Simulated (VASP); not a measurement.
Level of theory: PBE GGA, VASP's PBE PAW potentials (set 64) (plane waves; VASP).

A VASP calculation is set up with these files.

POSCAR:
```
Ir16
1
    5.4755939291     0.0000000000     0.0000000000
    2.7377969646     4.7420032042     0.0000000000
    0.0000000000     0.0000000000    20.8222511960
Ir
16
Direct
  0.0000000000   0.0000000000   0.3415516874
  0.5000000000   0.0000000000   0.3415516874
  0.0000000000   0.5000000000   0.3415516874
  0.5000000000   0.5000000000   0.3415516874
  0.1666670000   0.1666670000   0.4470375939
  0.6666670000   0.1666670000   0.4470375939
  0.1666670000   0.6666670000   0.4470375939
  0.6666670000   0.6666670000   0.4470375939
  0.8333330000   0.3333330000   0.5529624061
  0.3333330000   0.3333330000   0.5529624061
  0.8333330000   0.8333330000   0.5529624061
  0.3333330000   0.8333330000   0.5529624061
  0.0000000000   0.0000000000   0.6584483126
  0.5000000000   0.0000000000   0.6584483126
  0.0000000000   0.5000000000   0.6584483126
  0.5000000000   0.5000000000   0.6584483126
```

**KPOINTS**
```
Regular mesh
0
Gamma
  6 6 1
```

INCAR:
```
LDIPOL = .True.
ISMEAR = 1   # Methfessel-Paxton
SYSTEM = Ir16
LASPH = .True.   # aspherical one-centre terms
LCHARG = .False.
LMAXMIX = 6   # l cut-off of mixed one-centre charges
LVHAR = .True.
ALGO = Normal   # blocked Davidson
DIPOL = 0.5 0.5 0.5
NELM = 100
LREAL = .False.   # projection in real space or not
LORBIT = 11   # lm-projected
EDIFF = 1E-6
PREC = Normal
LWAVE = .False.
ENCUT = 400
SIGMA = 0.1   # width (eV)
NELMIN = 4
GGA = PE
IDIPOL = 3
```

POTCAR, in this order: Ir (PBE.64 set). Program: vasp_std. Read from the step before: WAVECAR.

The run wrote:

### OSZICAR
```
       N       E                     dE             d eps       ncg     rms          rms(c)
DAV:   1    -0.134371765782E+03   -0.13437E+03   -0.47961E-04  2170   0.135E-01    0.121E-01
DAV:   2    -0.134374167005E+03   -0.24012E-02   -0.86134E-03  2210   0.650E-01    0.494E-01
DAV:   3    -0.134371560212E+03    0.26068E-02   -0.48135E-03  2226   0.514E-01    0.214E-02
DAV:   4    -0.134371570362E+03   -0.10151E-04   -0.14395E-04  1562   0.409E-02    0.567E-03
DAV:   5    -0.134371570903E+03   -0.54091E-06   -0.52137E-06  1400   0.109E-02
   1 F= -.13437157E+03 E0= -.13436509E+03  d E =-.194389E-01
```

**OUTCAR**
```
------------------------ aborting loop because EDIFF is reached ----------------------------------------
  FORCE on cell =-STRESS in cart. coord.  units (eV):
  Direction    XX          YY          ZZ          XY          YZ          ZX
  --------------------------------------------------------------------------------------
  Total      -14.4251513    -14.4251498     -0.4243772     -0.0000000      0.0000000      0.0000000
  in kB      -42.7474489    -42.7474445     -1.2575982     -0.0000000      0.0000000      0.0000000
  external PRESSURE =     -28.9174972 kB  Pullay stress =       0.0000000 kB
  volume of cell :      540.66
      direct lattice vectors                 reciprocal lattice vectors
     5.475593929  0.000000000  0.000000000     0.182628590 -0.105440671  0.000000000
     2.737796965  4.742003204  0.000000000     0.000000000  0.210881342  0.000000000
     0.000000000  0.000000000 20.822251196     0.000000000  0.000000000  0.048025547
 POSITION                                       TOTAL-FORCE (eV/Angst)
 -----------------------------------------------------------------------------------
      0.00000      0.00000      7.11188        -0.000000     -0.000000      0.021096
      2.73780      0.00000      7.11188        -0.000000      0.000000      0.021096
      1.36890      2.37100      7.11188        -0.000000     -0.000000      0.021096
      4.10670      2.37100      7.11188        -0.000000     -0.000000      0.021096
      1.36890      0.79034      9.30833        -0.000000      0.000000     -0.016052
      4.10670      0.79034      9.30833        -0.000000     -0.000000     -0.016052
      2.73780      3.16134      9.30833         0.000000      0.000000     -0.016052
      5.47560      3.16134      9.30833         0.000000     -0.000000     -0.016052
      5.47559      1.58067     11.51392         0.000000      0.000000      0.016052
      2.73779      1.58067     11.51392         0.000000      0.000000      0.016052
      6.84449      3.95167     11.51392         0.000000     -0.000000      0.016052
      4.10669      3.95167     11.51392         0.000000     -0.000000      0.016052
      0.00000      0.00000     13.71038        -0.000000     -0.000000     -0.021096
      2.73780      0.00000     13.71038        -0.000000     -0.000000     -0.021096
      1.36890      2.37100     13.71038        -0.000000     -0.000000     -0.021096
      4.10670      2.37100     13.71038        -0.000000      0.000000     -0.021096
 -----------------------------------------------------------------------------------
    total drift:                                0.000000      0.000000      0.000000
  FREE ENERGIE OF THE ION-ELECTRON SYSTEM (eV)
  ---------------------------------------------------
  free  energy   TOTEN  =      -134.3715709034 eV

  energy  without entropy=     -134.3521320419  energy(sigma->0) =     -134.36509128

 total charge

# of ion       s       p       d       tot
------------------------------------------
    1        0.663   0.562   6.890   8.115
    2        0.663   0.562   6.890   8.115
    3        0.663   0.562   6.890   8.115
    4        0.663   0.562   6.890   8.115
    5        0.662   0.720   6.944   8.326
    6        0.662   0.720   6.944   8.326
    7        0.662   0.720   6.944   8.326
    8        0.662   0.720   6.944   8.326
    9        0.662   0.720   6.944   8.326
   10        0.662   0.720   6.944   8.326
   11        0.662   0.720   6.944   8.326
   12        0.662   0.720   6.944   8.326
   13        0.663   0.562   6.890   8.115
   14        0.663   0.562   6.890   8.115
   15        0.663   0.562   6.890   8.115
   16        0.663   0.562   6.890   8.115
--------------------------------------------------
tot         10.600  10.253 110.674 131.528
```
(Selected blocks of OUTCAR.)

**OUTCAR**
```
 val. band max:        1.1134056046   @ k =   0.3333   0.0000   0.0000

 cond. band min:       1.1805959944   @ k =   0.5000   0.1667   0.0000


 Fermi energy:         1.1639200042

 k-point     1 :       0.0000    0.0000    0.0000
  band No.  band energies     occupation
      1      -9.2470      2.00000
      2      -7.7573      2.00000
      3      -6.5279      2.00000
      4      -6.4840      2.00000
      5      -6.3488      2.00000
      6      -6.3488      2.00000
      7      -6.3488      2.00000
      8      -6.2515      2.00000
      9      -6.2515      2.00000
     10      -6.2515      2.00000
     11      -5.7026      2.00000
     12      -5.7026      2.00000
     13      -5.7026      2.00000
     14      -5.2741      2.00000
     15      -5.2741      2.00000
     16      -5.2741      2.00000
     17      -5.0984      2.00000
     18      -5.0984      2.00000
     19      -5.0984      2.00000
     20      -4.3500      2.00000
     21      -4.3500      2.00000
     22      -4.3500      2.00000
     23      -3.0587      2.00000
     24      -3.0587      2.00000
     25      -3.0587      2.00000
     26      -2.7580      2.00000
     27      -2.7580      2.00000
     28      -2.7580      2.00000
     29      -2.7149      2.00000
     30      -2.6306      2.00000
     31      -2.6306      2.00000
     32      -2.5918      2.00000
     33      -2.5132      2.00000
     34      -2.5132      2.00000
     35      -2.4271      2.00000
     36      -2.4271      2.00000
     37      -2.4271      2.00000
     38      -1.8862      2.00000
     39      -1.8862      2.00000
     40      -1.7944      2.00000
     41      -1.7371      2.00000
     42      -1.7371      2.00000
     43      -1.7013      2.00000
     44      -1.7013      2.00000
     45      -1.7013      2.00000
     46      -1.0600      2.00000
     47      -1.0600      2.00000
     48      -1.0600      2.00000
     49      -0.9900      2.00000
     50      -0.9900      2.00000
     51      -0.9900      2.00000
...
```

Unless said otherwise, spin-orbit coupling is left out, though it shifts the bands of the heavy elements here.

The cell is a thin slab with vacuum, built from Ir (fcc): (111) face.
